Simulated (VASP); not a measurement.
# CdOs with AM05: from relaxation to properties, part 3 of 4

Aim: relax CdOs, then compute properties on the relaxed cell. The cell is invented: it takes the structure of COD entry 1524979, CdPd (space group 123 there), with some of its atoms replaced by other elements, volume scaled by an estimate. It may not be a known or stable phase.

VASP 6.6.1, plane waves and PAW; the level of theory is named at each step.

So far. Step 3 (Second relaxation): It ends with forces that vanish by symmetry and a pressure of 0.03 GPa. The volume moved by only 0.14 %, so the volume is settled. Step 4 (Single point with fields (AM05)): In this run the pressure is 0.00 GPa, small enough to go on. The relaxed cell has a = 2.725, c = 4.371 Å (conventional setting).

## 5. Bands along the symmetry lines (AM05)

Level of this step: AM05; plane waves and PAW (Os, Cd); invented cell (VASP).

Levels along the symmetry lines show where the bands peak and cross; KPOINTS_OPT computes them in the converged potential.

File INCAR:

```
SYSTEM = CdOs
PREC = Accurate
ENCUT = 400
EDIFF = 1E-06
NELM = 100
ISMEAR = 1
SIGMA = 0.2
LREAL = .FALSE.
ALGO = Normal
GGA = AM
LORBIT = 11
LWAVE = .FALSE.
LCHARG = .FALSE.
```

File POSCAR:

```
CdOs
1.0
    2.7253462133      0.0000000000      0.0000000000
    0.0000000000      2.7253462133      0.0000000000
    0.0000000000      0.0000000000      4.3707849482
Os Cd
1 1
Direct
    0.5000000000      0.5000000000      0.5000000000
    0.0000000000      0.0000000000      0.0000000000
```

File KPOINTS:

```
Automatic mesh
0
Gamma
10 10 6
0 0 0
```

File KPOINTS_OPT:

```
Line mode
16
Line-mode
Reciprocal
  0.00000000   0.00000000   0.00000000 GAMMA
  0.00000000   0.50000000   0.00000000 X

  0.00000000   0.50000000   0.00000000 X
  0.50000000   0.50000000   0.00000000 M

  0.50000000   0.50000000   0.00000000 M
  0.00000000   0.00000000   0.00000000 GAMMA

  0.00000000   0.00000000   0.00000000 GAMMA
  0.00000000   0.00000000   0.50000000 Z

  0.00000000   0.00000000   0.50000000 Z
  0.00000000   0.50000000   0.50000000 R

  0.00000000   0.50000000   0.50000000 R
  0.50000000   0.50000000   0.50000000 A

  0.50000000   0.50000000   0.50000000 A
  0.00000000   0.00000000   0.50000000 Z

  0.00000000   0.50000000   0.00000000 X
  0.00000000   0.50000000   0.50000000 R

  0.50000000   0.50000000   0.00000000 M
  0.50000000   0.50000000   0.50000000 A
```

Potentials, in the order of the species: Os and Cd (PBE family, release 64).

Command:

```
$ mpirun -np 1 vasp_std
```

The program printed:

```text
[... set-up lines as in an earlier step ...]
 entering main loop
       N       E                     dE             d eps       ncg     rms          rms(c)
[... 12 cycles as in an earlier step ...]
   1 F= -.11167207E+02 E0= -.11166991E+02  d E =-.648857E-03
 Start KPOINTS_OPT (optional k-point list driver)
k-point batch [1-84\144]
       N       E                     dE             ncg
DAV:   1     0.100645909738E+05   -0.28147E+05     2512
DAV:   2    -0.332548851993E+03   -0.10397E+05     2556
DAV:   3    -0.650213099833E+03   -0.31766E+03     2802
DAV:   4    -0.651921019047E+03   -0.17079E+01     2616
DAV:   5    -0.651934468243E+03   -0.13449E-01     2868
DAV:   6    -0.651934653648E+03   -0.18541E-03     2680
DAV:   7    -0.651934657768E+03   -0.41192E-05     2230
DAV:   8    -0.651934657967E+03   -0.19891E-06     1778
k-point batch [85-144\144]
       N       E                     dE             ncg
DAV:   1     0.188893268493E+05   -0.37511E+05     1760
DAV:   2     0.119007866963E+05   -0.69885E+04     1758
DAV:   3     0.116276934011E+05   -0.27309E+03     2166
DAV:   4     0.116260156791E+05   -0.16777E+01     1728
DAV:   5     0.116260025241E+05   -0.13155E-01     2100
DAV:   6     0.116260024161E+05   -0.10806E-03     1848
DAV:   7     0.116260024141E+05   -0.19259E-05     1630
DAV:   8     0.116260024140E+05   -0.10376E-06     1158
```

Wall time 40 s (1 MPI rank of Intel Xeon Platinum 8488C (Sapphire Rapids), shared host); peak memory 0.18 GiB.

From OUTCAR (step 5):

```text
   NELECT =      20.0000    total number of electrons

 E-fermi :   5.7633

[... 20 parts as in an earlier step ...]

[... 2 further parts left out ...]
```

Spin-orbit coupling is off here; with elements this heavy it splits and shifts levels by tenths of an eV or more.

The electronic bands at the labelled points (eV, zero at the Fermi level; # counts the bands kept):

```
          point     #5     #6     #7     #8     #9   #10
              Γ  -4.26  -4.02  -0.91   0.43   0.43  1.76
0.47 of the way  -3.95  -2.97  -2.57   0.48   0.50  3.33
              X  -4.27  -3.44  -2.52  -0.69   0.54  3.98
0.53 of the way  -3.09  -2.91  -1.14  -0.97   0.04  3.83
              M  -1.81  -1.81  -0.45   1.05   1.05  3.62
0.47 of the way  -2.66  -2.32  -1.69  -1.00  -0.73  5.09
              Γ  -4.26  -4.02  -0.91   0.43   0.43  1.76
0.47 of the way  -4.91  -4.31  -2.02   0.21   0.21  1.75
              Z  -7.21  -4.38  -2.65  -0.05  -0.05  1.73
0.47 of the way  -5.79  -3.36  -1.65  -0.91   0.28  0.61
              R  -3.94  -2.31  -0.95  -0.48  -0.41  0.67
0.47 of the way  -3.74  -2.79  -1.66  -0.41   1.77  2.91
              A  -3.73  -3.73  -0.59   3.62   5.06  5.86
0.47 of the way  -4.13  -2.01  -1.45  -1.03  -0.30  0.88
              Z  -7.21  -4.38  -2.65  -0.05  -0.05  1.73
      jump to X  -4.27  -3.44  -2.52  -0.69   0.54  3.98
0.53 of the way  -4.47  -3.21  -1.69  -0.58   0.62  1.84
              R  -3.94  -2.31  -0.95  -0.48  -0.41  0.67
      jump to M  -1.81  -1.81  -0.45   1.05   1.05  3.62
0.53 of the way  -3.06  -3.06  -0.52   3.13   3.13  3.62
              A  -3.73  -3.73  -0.59   3.62   5.06  5.86
```

Of the projections kept (Os, Cd), the largest for each band there; the rest of the weight can lie on other orbitals:

```
point       #5       #6       #7       #8       #9      #10
    Γ  Os 0.98  Os 0.82  Os 0.53  Os 0.97  Os 0.97  Os 1.00
    X  Os 0.90  Os 0.94  Cd 0.71  Os 0.99  Os 1.00  Os 0.89
    M  Os 0.86  Os 0.86  Os 0.87  Cd 0.61  Cd 0.61  Os 1.00
    Γ  Os 0.98  Os 0.82  Os 0.53  Os 0.97  Os 0.97  Os 1.00
    Z  Cd 0.82  Os 1.00  Os 0.95  Os 0.98  Os 0.98  Os 1.00
    R  Os 0.94  Cd 0.71  Os 0.72  Os 0.98  Os 0.87  Os 0.98
```

The electronic bands as a text plot (rows in eV, shown from -8.0 to 5.9 only):

```
    5.6 |                                      **
    5.0 |                **                    *                *
    4.4 |                  *                  * *
    3.8 |   ******** ****                    *           *   ****
    3.3 |           *                          ***             *
    2.7 |  *                *               **            *
    2.1 |                                  *  *   *           *
    1.5 |**                  ********       *    *     **  *
    1.0 |  *        ***     * *      *   ***      **  *     **
    0.4 |********  *   **    *****   **** *        ****  ***
   -0.2 |    *   **      * **     ***  *******      ** **   **
   -0.8 |*    *** ** **   **   *     * * *   *******  *  **** ***
   -1.4 | *       ***   **   **       * *           **     *
   -1.9 |   ***     ****        *    * ** * *       * *   *  *
   -2.5 |  *   *** *    *****    ****    ****      * * ***  * *
   -3.1 |  **   ***                   *    * *   **       **   *
   -3.7 | * **** **         **       *   ** * ***     *  *      *
   -4.2 |***  **** ******    ********  **  ***   ****  *******
   -4.8 |                       *       ***   *  *   *    * * **
   -5.4 |      **        *       *    **       **  *     *      *
   -6.0 |     *                      *              *
   -6.6 |                         *   *              **
   -7.1 |    *       *    *        ***         *      ***    ****
   -7.7 |           * **   *       *          * **      *
         Γ     X     M        Γ   Z      R     A       Z|X R|M  A
```

There is no gap at this level.

## 6. Total and projected DOS (AM05)

A density of states needs more k-points than a total energy; ISMEAR = -5 takes tetrahedra, and LORBIT projects the states on the PAW spheres. The mesh is finer than in the run before.

INCAR: that of step 5 with these lines changed.

```diff
@@ -5,3 +5,3 @@
 NELM = 100
-ISMEAR = 1
+ISMEAR = -5
 SIGMA = 0.2
@@ -13 +13,2 @@
 LCHARG = .FALSE.
+NEDOS = 2001
```

POSCAR is that of step 5.

File KPOINTS:

```
Automatic mesh
0
Gamma
14 14 9
0 0 0
```

Command:

```
$ mpirun -np 1 vasp_std
```

The program printed:

```text
[... set-up lines as in an earlier step ...]
 entering main loop
       N       E                     dE             d eps       ncg     rms          rms(c)
DAV:   1     0.113189232089E+03    0.11319E+03   -0.94421E+03  5248   0.116E+03
DAV:   2    -0.786999197932E+01   -0.12106E+03   -0.11681E+03  5424   0.350E+02
DAV:   3    -0.117759301183E+02   -0.39059E+01   -0.38183E+01  6084   0.611E+01
DAV:   4    -0.118005504336E+02   -0.24620E-01   -0.24637E-01  5556   0.433E+00
DAV:   5    -0.118006732639E+02   -0.12283E-03   -0.12234E-03  6042   0.275E-01    0.138E+01
DAV:   6    -0.112796518560E+02    0.52102E+00   -0.83956E-01  5934   0.130E+01    0.820E+00
DAV:   7    -0.111652843621E+02    0.11437E+00   -0.32569E-01  5874   0.565E+00    0.215E+00
DAV:   8    -0.111596617091E+02    0.56227E-02   -0.33006E-02  5832   0.244E+00    0.162E-01
DAV:   9    -0.111594697704E+02    0.19194E-03   -0.68187E-04  5628   0.242E-01    0.101E-01
DAV:  10    -0.111594581362E+02    0.11634E-04   -0.90726E-05  5670   0.104E-01    0.492E-02
DAV:  11    -0.111594613650E+02   -0.32288E-05   -0.21520E-05  5616   0.533E-02    0.619E-03
DAV:  12    -0.111594619082E+02   -0.54314E-06   -0.59853E-07  2868   0.778E-03
   1 F= -.11159462E+02 E0= -.11159462E+02  d E =0.000000E+00
 -----------------------------------------------------------------------------
|                                                                             |
|           W    W    AA    RRRRR   N    N  II  N    N   GGGG   !!!           |
|           W    W   A  A   R    R  NN   N  II  NN   N  G    G  !!!           |
|           W    W  A    A  R    R  N N  N  II  N N  N  G       !!!           |
|           W WW W  AAAAAA  RRRRR   N  N N  II  N  N N  G  GGG   !            |
|           WW  WW  A    A  R   R   N   NN  II  N   NN  G    G                |
|           W    W  A    A  R    R  N    N  II  N    N   GGGG   !!!           |
|                                                                             |
|     Tetrahedron method does not include variations of the Fermi             |
|     occupations, so forces and stress will be inaccurate. We suggest        |
|     using a different smearing scheme ISMEAR = 1 or 2 for metals in         |
|     relaxations.                                                            |
|                                                                             |
 -----------------------------------------------------------------------------
```

Run time: 44 s. Hardware: 1 MPI rank; peak memory 0.19 GiB.

Parts of OUTCAR (step 6):

```text
   k-points           NKPTS =    180   k-points in BZ     NKDIM =    180   number of bands    NBANDS=     14

   NELECT =      20.0000    total number of electrons

 E-fermi :   5.7795

 k-point     1 :       0.0000    0.0000    0.0000
  band No.  band energies     occupation
    ...
      5      -2.6647      2.00000
      6      -2.2429      2.00000
      7       1.4589      2.00000
      8       1.7261      2.00000
      9       4.8630      2.00000
     10       6.1979      0.00000
     11       6.1979      0.00000
     12       7.4911      0.00000
     13      11.1045      0.00000
     14      17.1268      0.00000

  Total       -0.0678071     -0.0678071      0.1003173     -0.0000000      0.0000000      0.0000000
  in kB       -3.3464414     -3.3464414      4.9508933     -0.0000000      0.0000000      0.0000000
  external PRESSURE =      -0.5806632 kB  Pullay stress =       0.0000000 kB

  FREE ENERGIE OF THE ION-ELECTRON SYSTEM (eV)
  ---------------------------------------------------
  free  energy   TOTEN  =       -11.1594619082 eV

  energy  without entropy=      -11.1594619082  energy(sigma->0) =      -11.15946191

[... 7 parts as in an earlier step ...]

[... 10 further parts left out ...]
```

With tetrahedra the forces and stress of a metal are not exact derivatives of the energy.

This step gave:

* irreducible k-points: 180
* free energy (TOTEN): -11.16 eV
* Fermi energy: 5.779 eV
* pressure: -0.05807 GPa
* DOS at the Fermi level: 2.417 states/eV/cell

The density of states has structure finer than the step of the table below, so its rows give means over 0.5 eV, whole bins alone (the curve runs from -12.0 to 5.86 eV). Peaks (eV: height): total -9.48: 7.62, -9.08: 9.03, -8.80: 7.60, -8.64: 8.94, -8.47: 7.30, -2.07: 3.21, -0.30: 2.76; Os d -2.07: 2.11, -0.62: 1.94, -0.30: 2.17, 0.22: 2.23, 3.82: 0.575; Cd d -9.48: 6.56, -9.08: 7.81, -8.80: 6.76, -8.64: 7.87, -8.44: 6.70.

States under -12.0 eV and over 5.9 eV are left out. Table of density of states by energy, zero at the Fermi level; means over each step; values in states/eV/cell:

```csv
energy (eV),total,Os d,Cd d
-11.0,0,0,0
-10.5,0.122,0.00119,0.110
-10.0,2.53,0.0269,2.15
-9.5,5.53,0.0918,4.71
-9.0,5.17,0.0903,4.45
-8.5,6.04,0.0974,5.49
-8.0,1.13,0.0110,0.889
-7.5,0.519,0.0131,0.255
-7.0,0.350,0.0236,0.0445
-6.5,0.402,0.0424,0.0398
-6.0,0.457,0.0680,0.0420
-5.5,0.565,0.118,0.0512
-5.0,0.827,0.287,0.0747
-4.5,1.45,0.724,0.133
-4.0,1.90,1.19,0.0874
-3.5,1.62,1.10,0.0558
-3.0,1.79,1.20,0.0636
-2.5,1.92,1.23,0.0850
-2.0,2.24,1.45,0.112
-1.5,0.864,0.557,0.0444
-1.0,1.14,0.878,0.0647
-0.5,2.37,1.83,0.104
0.0,2.44,1.96,0.0668
0.5,1.87,1.45,0.0509
1.0,1.10,0.714,0.0391
1.5,0.811,0.491,0.0327
2.0,0.516,0.234,0.0283
2.5,0.449,0.188,0.0252
3.0,0.418,0.164,0.0226
3.5,0.649,0.303,0.0241
4.0,0.721,0.292,0.0278
4.5,0.759,0.214,0.0414
5.0,0.732,0.167,0.0410
5.5,0.776,0.142,0.0439
```

The finer mesh and the other smearing move the Fermi level by +0.02 eV from the 10×10×6 run, a small shift, which tests the Fermi level alone. Of the states within 0.3 eV of the Fermi level, the largest shares in the PAW spheres are Os d 80 %. The rest lies in smaller channels or between the spheres.

[end of part 3 of 4]

[Lines on the potential files, build, host, timing and source positions are cut from VASP's logs without a mark.]

[Logs are printed without paths, hosts, clocks, repeated set-up lines and the standing remarks that a program may print on its own settings, such as how far it seeks lower states.]

[Hosts, paths, dates, database ids (printed as entryN), source tags and the programs' standing remarks are cut or masked in the printed files.]

[A measured line is paired with the nearest computed mode of its activity, which favours agreement.]

[In band tables of VASP the shares of atoms and orbitals are scaled to a sum of 1 inside the atoms' spheres.]
